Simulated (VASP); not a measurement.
All values below come from PBE GGA, VASP's PBE PAW potentials (set 64) (plane waves; VASP).

VASP ran on this input.

### KPOINTS
```
Automatic mesh
0
Gamma
7 7 2
0 0 0
```

INCAR:
```
SYSTEM = MoSe2
PREC = Accurate
ENCUT = 520
EDIFF = 1E-6
NELM = 100
ALGO = Normal
LREAL = .FALSE.
LASPH = .TRUE.
ISMEAR = 0
SIGMA = 0.05
GGA = PE
LMAXMIX = 4
LWAVE = .FALSE.
LCHARG = .FALSE.
IBRION = 2
ISIF = 3
NSW = 60
EDIFFG = -0.02
```

File POSCAR:
```
MoSe2
1
    1.6610401229    -2.8770063193    -0.0000000000
    1.6610401229     2.8770063193     0.0000000000
   -0.0000000000     0.0000000000    15.0361336509
Mo Se
2 4
Direct
  0.3333330000   0.6666670000   0.2500000000
  0.6666670000   0.3333330000   0.7500000000
  0.3333330000   0.6666670000   0.8611255237
  0.6666670000   0.3333330000   0.3611255237
  0.6666670000   0.3333330000   0.1388744763
  0.3333330000   0.6666670000   0.6388744763
```

POTCAR, in this order: Mo_sv Se (PBE.64 set). Program: vasp_std.

### Question
What will the output report for the number of irreducible k-points (NKPTS), largest plane-wave count, number of space-group operations, FFT grid (NGX, NGY, NGZ)?

### Answer

- number of irreducible k-points (NKPTS) = 16
- largest plane-wave count = 3895
- number of space-group operations = 24
- FFT grid (NGX, NGY, NGZ) = 28 × 28 × 112

The compound is MoSe2 in the 2H layered structure. It was relaxed first, which changed the volume by +19 %, nearly all of it by moving the layers apart (c went from 12.93 to 15.04 Å). PBE lacks the van der Waals attraction that holds the layers together, so this spacing is too large for real MoSe2. The start is the result of an earlier pass.
